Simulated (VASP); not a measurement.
Computed with PBE GGA, VASP's PBE PAW potentials (set 64) (plane waves; VASP 6.6.1).

A VASP calculation is set up with these files.

### INCAR
```
ALGO = Normal
EDIFF = 1E-6
ENCUT = 300
GGA = PE
ISIF = 2
ISMEAR = 0
LASPH = .TRUE.
LCHARG = .FALSE.
LMAXMIX = 4
LREAL = .FALSE.
LWAVE = .FALSE.
NELM = 100
PREC = Accurate
SIGMA = 0.272
SYSTEM = MoP
```

**KPOINTS**
```
Regular mesh
0
gamma
9 9 8
```

File POSCAR:
```
MoP
3.234760
  1.0000000000   0.0000000000   0.0000000000
 -0.5000000000   0.8660253002   0.0000000000
  0.0000000000   0.0000000000   0.9837762307
Mo P
1 1
direct
 -0.0031870000  -0.0069310000  -0.0064910000
  0.3365200000   0.6735980000   0.5064910000
```

POTCAR, in this order: Mo_sv P (PBE.64 set). Program: vasp_std.

The resulting files:

### OSZICAR
```
       N       E                     dE             d eps       ncg     rms          rms(c)
DAV:   1     0.727882557313E+02    0.72788E+02   -0.76288E+03  8879   0.921E+02
DAV:   2    -0.169550493463E+02   -0.89743E+02   -0.87893E+02 10305   0.276E+02
DAV:   3    -0.186508272943E+02   -0.16958E+01   -0.16765E+01 10476   0.356E+01
DAV:   4    -0.186622666166E+02   -0.11439E-01   -0.11417E-01  9495   0.286E+00
DAV:   5    -0.186623670173E+02   -0.10040E-03   -0.10040E-03 10455   0.250E-01    0.212E+01
DAV:   6    -0.177029269427E+02    0.95944E+00   -0.49538E+00  9725   0.196E+01    0.525E+00
DAV:   7    -0.176614577964E+02    0.41469E-01   -0.25448E-01  8695   0.445E+00    0.395E+00
DAV:   8    -0.176505351618E+02    0.10923E-01   -0.32642E-02  9835   0.161E+00    0.319E-01
DAV:   9    -0.176504814776E+02    0.53684E-04   -0.64514E-04  9615   0.271E-01    0.185E-01
DAV:  10    -0.176505178178E+02   -0.36340E-04   -0.21675E-04  9630   0.155E-01    0.298E-02
DAV:  11    -0.176505163127E+02    0.15050E-05   -0.22646E-05  9360   0.489E-02    0.127E-02
DAV:  12    -0.176505158916E+02    0.42111E-06   -0.21800E-06  6216   0.119E-02
   1 F= -.17650516E+02 E0= -.17634431E+02  d E =-.321694E-01
```

### OUTCAR
```
------------------------ aborting loop because EDIFF is reached ----------------------------------------
  FORCE on cell =-STRESS in cart. coord.  units (eV):
  Direction    XX          YY          ZZ          XY          YZ          ZX
  --------------------------------------------------------------------------------------
  Total        0.5833000      0.0146865      0.4889839     -0.0131152      0.0711988     -0.0038445
  in kB       32.4077915      0.8159714     27.1676478     -0.7286714      3.9557637     -0.2135983
  external PRESSURE =      20.1304702 kB  Pullay stress =       0.0000000 kB
  volume of cell :       28.84
      direct lattice vectors                 reciprocal lattice vectors
     3.234760000  0.000000000  0.000000000     0.309141946  0.178483207  0.000000000
    -1.617380000  2.801384000  0.000000000     0.000000000  0.356966414  0.000000000
     0.000000000  0.000000000  3.182280000     0.000000000  0.000000000  0.314240105
  FREE ENERGIE OF THE ION-ELECTRON SYSTEM (eV)
  ---------------------------------------------------
  free  energy   TOTEN  =       -17.6505158916 eV

  energy  without entropy=      -17.6183464938  energy(sigma->0) =      -17.63443119
```
(Selected blocks of OUTCAR.)

At this cut-off the stress carries a Pulay error, which pulls relaxed volumes low.

The structure comes from a computed database's MoP entry; how it stands against other phases isn't given here. The cell was not relaxed at this level, atoms are displaced from their ideal sites. The electron count is odd and the run is not spin-polarised, which forces a metal.
